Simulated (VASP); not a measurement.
# Sr2MoO4 with PBEsol: from relaxation to properties, part 4 of 6

Wanted: the relaxed cell of Sr2MoO4 and its properties. The start is a computed cell from the Materials Project.

VASP 6.6.1; PBEsol, no spin polarisation; plane waves and PAW (Sr_sv, Mo_sv, O).

Still holding for the runs below: This run has no spin polarisation, although Mo can carry a moment.

So far. Step 5 (Band structure (PBEsol)): There is no gap at this level. Step 6 (Density of states (PBEsol)): The finer mesh and the other smearing move the Fermi level by +0.05 eV from the 6×6×6 run, a small shift, which tests the Fermi level alone. Of the states within 0.3 eV of the Fermi level, the largest shares in the PAW spheres are Mo d 65 % and O p 16 %. The rest lies in smaller channels or between the spheres. The relaxed cell has a = 3.880, c = 12.839 Å (conventional setting).

## (7) Vibrations at Γ (PBEsol)

Zone-centre modes test whether the atoms sit at a minimum within this cell. IBRION = 8 takes the force constants from linear response, which needs tightly converged orbitals.

The input, INCAR:

```
SYSTEM = Sr2MoO4
PREC = Accurate
ENCUT = 520
EDIFF = 1E-08
NELM = 100
ISMEAR = 1
SIGMA = 0.2
LREAL = .FALSE.
ALGO = Normal
GGA = PS
NBANDS = 36
LASPH = .TRUE.
LORBIT = 11
LWAVE = .FALSE.
LCHARG = .FALSE.
KPAR = 4
IBRION = 8
ISIF = 2
```

The input, POSCAR:

```
Sr2MoO4
1.0
    0.0000000000     -3.8797908571      0.0000000000
   -3.8797908571      0.0000000000      0.0000000000
    1.9398954285     -1.9398954285     -6.4195015169
Sr Mo O
2 1 4
Direct
    0.3510073136      0.6489926864      0.2979853728
    0.6489926864      0.3510073136      0.7020146272
    0.0000000000      0.0000000000      0.0000000000
    0.5000000000      0.0000000000      0.0000000000
    0.0000000000      0.5000000000      0.0000000000
    0.8367324828      0.1632675172      0.3265350344
    0.1632675172      0.8367324828      0.6734649656
```

The input, KPOINTS:

```
Automatic mesh
0
Gamma
8 8 8
0 0 0
```

Potentials, in the order of the species: Sr_sv, Mo_sv and O (PBE family, release 64).

Command:

```console
$ mpirun -np 4 vasp_std
```

Output:

```text
[... set-up lines as in an earlier step ...]
 entering main loop
       N       E                     dE             d eps       ncg     rms          rms(c)
DAV:   1     0.447939025896E+03    0.44794E+03   -0.32108E+04  4248   0.160E+03
DAV:   2    -0.338757599098E+02   -0.48181E+03   -0.47311E+03  5212   0.398E+02
DAV:   3    -0.619053535074E+02   -0.28030E+02   -0.27829E+02  6024   0.930E+01
DAV:   4    -0.625456240459E+02   -0.64027E+00   -0.63703E+00  6240   0.112E+01
DAV:   5    -0.625530117965E+02   -0.73878E-02   -0.73751E-02  5636   0.117E+00    0.491E+01
DAV:   6    -0.546732788479E+02    0.78797E+01   -0.53318E+01  4760   0.373E+01    0.248E+01
DAV:   7    -0.544284864426E+02    0.24479E+00   -0.64623E+00  4756   0.139E+01    0.160E+01
DAV:   8    -0.543484010026E+02    0.80085E-01   -0.80888E-01  5120   0.582E+00    0.281E+00
DAV:   9    -0.543374924757E+02    0.10909E-01   -0.11355E-01  5568   0.180E+00    0.405E-01
DAV:  10    -0.543381499501E+02   -0.65747E-03   -0.86767E-03  6232   0.492E-01    0.255E-01
DAV:  11    -0.543386915620E+02   -0.54161E-03   -0.13242E-03  5132   0.226E-01    0.149E-01
DAV:  12    -0.543387494584E+02   -0.57896E-04   -0.30611E-04  5568   0.109E-01    0.281E-02
DAV:  13    -0.543387591143E+02   -0.96559E-05   -0.39594E-05  6504   0.340E-02    0.155E-02
DAV:  14    -0.543387626936E+02   -0.35793E-05   -0.72254E-06  5144   0.151E-02    0.755E-03
DAV:  15    -0.543387631205E+02   -0.42689E-06   -0.22221E-06  5632   0.824E-03    0.306E-03
DAV:  16    -0.543387628460E+02    0.27454E-06   -0.30186E-07  6392   0.284E-03    0.115E-03
DAV:  17    -0.543387628197E+02    0.26274E-07   -0.36444E-08  4268   0.110E-03    0.464E-04
DAV:  18    -0.543387628183E+02    0.14243E-08   -0.35179E-09  3032   0.340E-04
   1 F= -.54338763E+02 E0= -.54338386E+02  d E =-.113020E-02
 Linear response reoptimize wavefunctions to high precision
DAV:   1    -0.543387628344E+02   -0.16138E-07   -0.85815E-10  2800   0.173E-04
DAV:   2    -0.543387628345E+02   -0.69122E-10   -0.24885E-10  2760   0.735E-05
 Linear response DOF=           9
 Linear response progress:
  Degree of freedom:   1/  9
       N       E                     dE             d eps       ncg     rms          rms(c)
RMM:   1    -0.289114171429E+00   -0.28911E+00    0.37748E-01 18634   0.243E+00
RMM:   2    -0.291414040504E+00   -0.22999E-02   -0.40449E-02 18913   0.597E-01    0.281E-01
RMM:   3    -0.292168055168E+00   -0.75401E-03   -0.53019E-03 22767   0.228E-01    0.195E-01
RMM:   4    -0.292339167688E+00   -0.17111E-03   -0.10478E-03 23386   0.111E-01    0.506E-02
RMM:   5    -0.292540884712E+00   -0.20172E-03   -0.23564E-04 25564   0.386E-02    0.197E-02
RMM:   6    -0.292595448386E+00   -0.54564E-04   -0.38580E-05 26140   0.162E-02    0.604E-03
RMM:   7    -0.292568688716E+00    0.26760E-04   -0.14580E-05 26529   0.776E-03    0.190E-03
RMM:   8    -0.292551846959E+00    0.16842E-04   -0.57444E-07 26996   0.436E-03    0.965E-04
RMM:   9    -0.292544392883E+00    0.74541E-05   -0.56719E-06 27720   0.245E-03    0.645E-04
RMM:  10    -0.292535092650E+00    0.93002E-05   -0.14570E-06 26921   0.157E-03    0.522E-04
RMM:  11    -0.292540900753E+00   -0.58081E-05   -0.10362E-06 27386   0.102E-03    0.218E-04
RMM:  12    -0.292540593088E+00    0.30766E-06   -0.10291E-07 28092   0.624E-04    0.219E-04
RMM:  13    -0.292540982919E+00   -0.38983E-06   -0.55779E-07 27384   0.431E-04    0.287E-04
RMM:  14    -0.292540693302E+00    0.28962E-06   -0.18655E-07 26952   0.298E-04    0.262E-04
 first order change of Fermi-energy   0.21445E-04
 force on displaced ion       1 direction 1 :  -2.934  -0.000  -0.000
 Linear response progress:
  Degree of freedom:   2/  9
       N       E                     dE             d eps       ncg     rms          rms(c)
RMM:   1    -0.320738690457E+00   -0.32074E+00    0.45241E-01  7440   0.265E+00
RMM:   2    -0.320470473254E+00    0.26822E-03   -0.45248E-02  7337   0.677E-01    0.474E-01
RMM:   3    -0.321304944896E+00   -0.83447E-03   -0.67069E-03  8624   0.275E-01    0.339E-01
RMM:   4    -0.321410671045E+00   -0.10573E-03   -0.13239E-03  8508   0.140E-01    0.715E-02
RMM:   5    -0.321609207823E+00   -0.19854E-03   -0.34334E-04  8890   0.628E-02    0.254E-02
RMM:   6    -0.321656600575E+00   -0.47393E-04   -0.84983E-05  9340   0.289E-02    0.156E-02
RMM:   7    -0.321656659697E+00   -0.59122E-07   -0.20674E-05  9995   0.133E-02    0.782E-03
RMM:   8    -0.321618184750E+00    0.38475E-04    0.61941E-06  9895   0.751E-03    0.296E-03
RMM:   9    -0.321598323124E+00    0.19862E-04    0.15921E-05  9949   0.448E-03    0.955E-04
RMM:  10    -0.321593984825E+00    0.43383E-05    0.82811E-06 10210   0.242E-03    0.661E-04
RMM:  11    -0.321589301445E+00    0.46834E-05    0.10309E-05 10400   0.141E-03    0.252E-04
RMM:  12    -0.321589873632E+00   -0.57219E-06    0.50324E-06 10393   0.860E-04    0.134E-04
RMM:  13    -0.321589910943E+00   -0.37311E-07    0.48218E-06 10508   0.554E-04    0.106E-04
RMM:  14    -0.321588664698E+00    0.12462E-05    0.14193E-06 10342   0.381E-04    0.507E-05
RMM:  15    -0.321589231784E+00   -0.56709E-06    0.16683E-06 10380   0.269E-04    0.843E-05
RMM:  16    -0.321588726823E+00    0.50496E-06    0.10415E-07 10435   0.202E-04    0.393E-05
RMM:  17    -0.321588217301E+00    0.50952E-06    0.41814E-07 10402   0.165E-04    0.285E-05
RMM:  18    -0.321588481399E+00   -0.26410E-06    0.59154E-07 10403   0.138E-04    0.156E-05
RMM:  19    -0.321588359243E+00    0.12216E-06    0.27627E-07 10331   0.122E-04    0.100E-05
RMM:  20    -0.321588237291E+00    0.12195E-06    0.70866E-08 10415   0.112E-04    0.143E-05
RMM:  21    -0.321588352336E+00   -0.11504E-06   -0.17508E-07 10083   0.106E-04    0.871E-06
RMM:  22    -0.321588330047E+00    0.22289E-07   -0.36279E-08 10062   0.101E-04    0.553E-06
RMM:  23    -0.321588316404E+00    0.13643E-07    0.39467E-07 10027   0.983E-05    0.502E-06
RMM:  24    -0.321588305627E+00    0.10778E-07    0.12997E-08  9975   0.968E-05    0.297E-06
RMM:  25    -0.321588301331E+00    0.42963E-08    0.20718E-07  9598   0.956E-05    0.319E-06
RMM:  26    -0.321588288590E+00    0.12740E-07   -0.22535E-07  9791   0.950E-05    0.141E-06
RMM:  27    -0.321588282084E+00    0.65064E-08    0.14151E-07  9519   0.945E-05    0.118E-06
RMM:  28    -0.321588282260E+00   -0.17645E-09    0.35905E-07  9291   0.941E-05    0.893E-07
RMM:  29    -0.321588281338E+00    0.92232E-09   -0.49799E-08  9291   0.940E-05    0.112E-06
 first order change of Fermi-energy  -0.65867E+00
 force on displaced ion       1 direction 3 :  -0.000   0.000  -9.103
 Linear response progress:
  Degree of freedom:   3/  9
       N       E                     dE             d eps       ncg     rms          rms(c)
[...]
RMM:  12    -0.365772884660E+00   -0.14477E-07   -0.37830E-07 16994   0.270E-04    0.148E-05
RMM:  13    -0.365772934608E+00   -0.49948E-07   -0.21696E-07 16888   0.185E-04    0.115E-05
RMM:  14    -0.365772966140E+00   -0.31532E-07   -0.10434E-07 16932   0.140E-04    0.116E-05
RMM:  15    -0.365772965963E+00    0.17725E-09   -0.74389E-08 16604   0.113E-04    0.465E-06
 first order change of Fermi-energy  -0.10341E-02
 force on displaced ion       4 direction 1 :  -8.334  -0.000   0.000
 Linear response progress:
  Degree of freedom:   6/  9
       N       E                     dE             d eps       ncg     rms          rms(c)
RMM:   1    -0.386605190726E+00   -0.38661E+00    0.27442E-01 14128   0.237E+00
RMM:   2    -0.368338309608E+00    0.18267E-01   -0.21298E-02 11103   0.441E-01    0.171E-01
RMM:   3    -0.369820694216E+00   -0.14824E-02   -0.39781E-03 11138   0.158E-01    0.981E-02
RMM:   4    -0.371368981707E+00   -0.15483E-02   -0.76987E-04 11482   0.959E-02    0.283E-02
RMM:   5    -0.371646191124E+00   -0.27721E-03   -0.11709E-04 13175   0.283E-02    0.799E-03
RMM:   6    -0.371674194599E+00   -0.28003E-04   -0.19518E-05 13816   0.802E-03    0.285E-03
RMM:   7    -0.371659057999E+00    0.15137E-04   -0.51519E-06 13646   0.384E-03    0.667E-04
RMM:   8    -0.371662899396E+00   -0.38414E-05    0.86248E-07 15022   0.181E-03    0.363E-04
RMM:   9    -0.371665538048E+00   -0.26387E-05    0.71366E-07 15528   0.918E-04    0.215E-04
RMM:  10    -0.371666714582E+00   -0.11765E-05    0.76048E-07 15193   0.589E-04    0.869E-05
RMM:  11    -0.371665982932E+00    0.73165E-06    0.29920E-07 15665   0.364E-04    0.327E-05
RMM:  12    -0.371666016969E+00   -0.34037E-07   -0.10938E-07 16557   0.243E-04    0.255E-05
RMM:  13    -0.371666016938E+00    0.30606E-10    0.60543E-08 16589   0.170E-04    0.301E-05
 first order change of Fermi-energy  -0.12298E-02
 force on displaced ion       4 direction 2 :   0.000 -25.608   0.000
 Linear response progress:
  Degree of freedom:   7/  9
       N       E                     dE             d eps       ncg     rms          rms(c)
RMM:   1    -0.378431071185E+00   -0.37843E+00    0.26612E-01 13555   0.221E+00
RMM:   2    -0.369716600266E+00    0.87145E-02   -0.13573E-02 11120   0.363E-01    0.193E-01
RMM:   3    -0.370863441694E+00   -0.11468E-02   -0.22171E-03 11817   0.128E-01    0.115E-01
RMM:   4    -0.371965187887E+00   -0.11017E-02   -0.64876E-04 12219   0.866E-02    0.233E-02
RMM:   5    -0.372062348592E+00   -0.97161E-04   -0.13836E-04 14127   0.277E-02    0.149E-02
RMM:   6    -0.372033948832E+00    0.28400E-04   -0.42648E-05 14490   0.125E-02    0.711E-03
RMM:   7    -0.372048439541E+00   -0.14491E-04   -0.30086E-05 15151   0.652E-03    0.149E-03
RMM:   8    -0.372043062468E+00    0.53771E-05   -0.21726E-05 15736   0.314E-03    0.905E-04
RMM:   9    -0.372041051840E+00    0.20106E-05   -0.12147E-05 16722   0.159E-03    0.533E-04
RMM:  10    -0.372040829664E+00    0.22218E-06   -0.96998E-06 16613   0.880E-04    0.325E-04
RMM:  11    -0.372041107688E+00   -0.27802E-06   -0.58700E-06 16486   0.556E-04    0.823E-05
RMM:  12    -0.372040987427E+00    0.12026E-06   -0.41607E-06 17514   0.338E-04    0.866E-05
RMM:  13    -0.372040836145E+00    0.15128E-06   -0.21651E-06 17443   0.226E-04    0.525E-05
RMM:  14    -0.372040840219E+00   -0.40734E-08   -0.18172E-06 16259   0.178E-04    0.511E-05
RMM:  15    -0.372040790160E+00    0.50058E-07   -0.13988E-06 16315   0.146E-04    0.201E-05
RMM:  16    -0.372040765822E+00    0.24338E-07   -0.10437E-06 17212   0.120E-04    0.177E-05
RMM:  17    -0.372040748039E+00    0.17783E-07   -0.71297E-07 16723   0.109E-04    0.287E-06
RMM:  18    -0.372040727078E+00    0.20961E-07   -0.45500E-07 16610   0.102E-04    0.334E-06
RMM:  19    -0.372040710914E+00    0.16164E-07   -0.32400E-07 16203   0.981E-05    0.213E-06
RMM:  20    -0.372040704468E+00    0.64457E-08   -0.17839E-07 15873   0.960E-05    0.193E-06
RMM:  21    -0.372040701580E+00    0.28888E-08   -0.22861E-07 15673   0.949E-05    0.108E-06
RMM:  22    -0.372040695239E+00    0.63410E-08   -0.53472E-08 14669   0.942E-05    0.616E-07
 first order change of Fermi-energy  -0.19217E-02
 force on displaced ion       4 direction 3 :  -0.000   0.000 -11.312
 Linear response progress:
  Degree of freedom:   8/  9
       N       E                     dE             d eps       ncg     rms          rms(c)
RMM:   1    -0.371511831791E+00   -0.37151E+00    0.21389E-01 20149   0.228E+00
RMM:   2    -0.363075878914E+00    0.84360E-02   -0.18865E-02 17068   0.418E-01    0.178E-01
RMM:   3    -0.364445913575E+00   -0.13700E-02   -0.40125E-03 19633   0.132E-01    0.119E-01
RMM:   4    -0.365975787462E+00   -0.15299E-02   -0.84117E-04 19058   0.997E-02    0.168E-02
RMM:   5    -0.365803947622E+00    0.17184E-03   -0.22425E-04 22834   0.309E-02    0.134E-02
RMM:   6    -0.365860605893E+00   -0.56658E-04   -0.39343E-05 24161   0.142E-02    0.624E-03
RMM:   7    -0.365856919391E+00    0.36865E-05   -0.13584E-05 24771   0.660E-03    0.223E-03
RMM:   8    -0.365879597426E+00   -0.22678E-04   -0.62772E-06 25217   0.370E-03    0.618E-04
RMM:   9    -0.365875052160E+00    0.45453E-05   -0.39586E-07 26473   0.189E-03    0.429E-04
RMM:  10    -0.365878396858E+00   -0.33447E-05    0.44033E-08 26628   0.115E-03    0.194E-04
RMM:  11    -0.365879142140E+00   -0.74528E-06   -0.20908E-07 27678   0.696E-04    0.110E-04
RMM:  12    -0.365879102918E+00    0.39222E-07    0.17839E-08 27661   0.442E-04    0.600E-05
RMM:  13    -0.365879405525E+00   -0.30261E-06   -0.16763E-07 27558   0.289E-04    0.180E-05
RMM:  14    -0.365879556776E+00   -0.15125E-06    0.51611E-08 27603   0.211E-04    0.327E-05
RMM:  15    -0.365879443632E+00    0.11314E-06   -0.74372E-08 26797   0.164E-04    0.206E-05
RMM:  16    -0.365879474303E+00   -0.30670E-07    0.27534E-08 26858   0.138E-04    0.914E-06
RMM:  17    -0.365879458305E+00    0.15998E-07   -0.62503E-08 26550   0.121E-04    0.728E-06
RMM:  18    -0.365879422832E+00    0.35472E-07    0.18383E-09 26003   0.113E-04    0.138E-05
RMM:  19    -0.365879429697E+00   -0.68651E-08   -0.58555E-08 25448   0.107E-04    0.621E-06
 first order change of Fermi-energy  -0.44840E-04
 force on displaced ion       6 direction 1 :  -2.465   0.000  -0.005
 Linear response progress:
  Degree of freedom:   9/  9
       N       E                     dE             d eps       ncg     rms          rms(c)
RMM:   1    -0.389935207762E+00   -0.38994E+00    0.17261E-01  8361   0.238E+00
RMM:   2    -0.371951658614E+00    0.17984E-01   -0.19748E-02  7000   0.537E-01    0.583E-01
RMM:   3    -0.372855782808E+00   -0.90412E-03   -0.41696E-03  7424   0.186E-01    0.351E-01
RMM:   4    -0.374157557196E+00   -0.13018E-02   -0.13719E-03  7614   0.137E-01    0.726E-02
RMM:   5    -0.374174084606E+00   -0.16527E-04   -0.28352E-04  8572   0.514E-02    0.364E-02
RMM:   6    -0.374184159698E+00   -0.10075E-04   -0.91250E-05  8552   0.278E-02    0.126E-02
RMM:   7    -0.374207834143E+00   -0.23674E-04   -0.11051E-05  9205   0.113E-02    0.716E-03
RMM:   8    -0.374193244723E+00    0.14589E-04    0.49639E-06  9122   0.636E-03    0.239E-03
RMM:   9    -0.374198712161E+00   -0.54674E-05   -0.26683E-06  9593   0.359E-03    0.121E-03
RMM:  10    -0.374200826875E+00   -0.21147E-05   -0.74757E-07 10092   0.190E-03    0.588E-04
RMM:  11    -0.374201615469E+00   -0.78859E-06    0.21810E-06 10241   0.110E-03    0.284E-04
RMM:  12    -0.374202346966E+00   -0.73150E-06   -0.44316E-07  9925   0.690E-04    0.148E-04
RMM:  13    -0.374202300124E+00    0.46842E-07    0.65269E-07 10110   0.459E-04    0.149E-04
RMM:  14    -0.374202416014E+00   -0.11589E-06    0.56004E-08 10433   0.294E-04    0.654E-05
RMM:  15    -0.374202426197E+00   -0.10183E-07    0.33400E-07 10627   0.212E-04    0.700E-05
RMM:  16    -0.374202538930E+00   -0.11273E-06    0.50964E-08  9925   0.169E-04    0.955E-06
RMM:  17    -0.374202549095E+00   -0.10165E-07    0.86266E-08 10587   0.137E-04    0.121E-05
RMM:  18    -0.374202554802E+00   -0.57069E-08   -0.24899E-08 10289   0.120E-04    0.104E-05
 first order change of Fermi-energy   0.19924E+01
 force on displaced ion       6 direction 3 :  -0.000   0.000 -13.710
 Linear response finished
```

Wall time 30 min (4 MPI ranks of AMD EPYC 7R13 (Zen 3), shared host); peak memory 4.3 GiB; 2 h of CPU time.

(Part 4 of 6 ends here.)

[Lines on the potential files, build, host, timing and source positions are cut from VASP's logs without a mark.]

[Logs are printed without paths, hosts, clocks, repeated set-up lines and the standing remarks that a program may print on its own settings, such as how far it seeks lower states.]

[Hosts, paths, dates, database ids (printed as entryN), source tags and the programs' standing remarks are cut or masked in the printed files.]

[A measured line is paired with the nearest computed mode of its activity, which favours agreement.]

[In band tables of VASP the shares of atoms and orbitals are scaled to a sum of 1 inside the atoms' spheres.]
